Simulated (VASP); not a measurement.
These are PBE GGA, VASP's PBE PAW potentials (set 64) (plane waves; VASP) values and carry that method's errors.

The input files of a VASP run:

**INCAR**
```
ALGO = Normal
EDIFF = 1E-6
EDIFFG = -0.02
ENCUT = 520
GGA = PE
IBRION = 2
ISIF = 3
ISMEAR = 0
LASPH = .True.
LCHARG = .False.
LREAL = .False.
LWAVE = .False.
NELM = 100
NSW = 60
PREC = Accurate
SIGMA = 0.05
SYSTEM = BeO
```

**KPOINTS**
```
Regular mesh
0
gamma
8 8 5
0 0 0
```

File POSCAR:
```
BeO
1.0
  1.3568908914  -2.3502043804   0.0000000000
  1.3568908914   2.3502043804   0.0000000000
  0.0000000000   0.0000000000   4.4051592171
Be O
2 2
Direct
  0.6666670000   0.3333330000   0.5000376323
  0.3333330000   0.6666670000   0.0000376323
  0.6666670000   0.3333330000   0.8779623677
  0.3333330000   0.6666670000   0.3779623677
```

POTCAR, in this order: Be O (PBE.64 set). Program: vasp_std.

Problem. Estimate the energy per atom (σ→0).

Solution. 
```json
{
 "energy per atom (σ→0)": "-7.115 eV/atom"
}
```

### OSZICAR
```
...
DAV:   6    -0.284657432632E+02    0.21670E+01   -0.75320E+00   836   0.248E+01    0.289E+00
DAV:   7    -0.284537837264E+02    0.11960E-01   -0.14225E-01   852   0.383E+00    0.185E+00
DAV:   8    -0.284623083136E+02   -0.85246E-02   -0.40583E-02   780   0.289E+00    0.266E-01
DAV:   9    -0.284612524400E+02    0.10559E-02   -0.29559E-03   948   0.547E-01    0.702E-02
DAV:  10    -0.284615736219E+02   -0.32118E-03   -0.79304E-04   804   0.240E-01    0.492E-02
DAV:  11    -0.284615396238E+02    0.33998E-04   -0.16119E-04   916   0.119E-01    0.392E-03
DAV:  12    -0.284615395199E+02    0.10391E-06   -0.39672E-06   864   0.219E-02
   1 F= -.28461540E+02 E0= -.28461540E+02  d E =-.284615E+02
```

The compound is BeO in the wurtzite structure. It was relaxed first. The start is the result of an earlier pass.
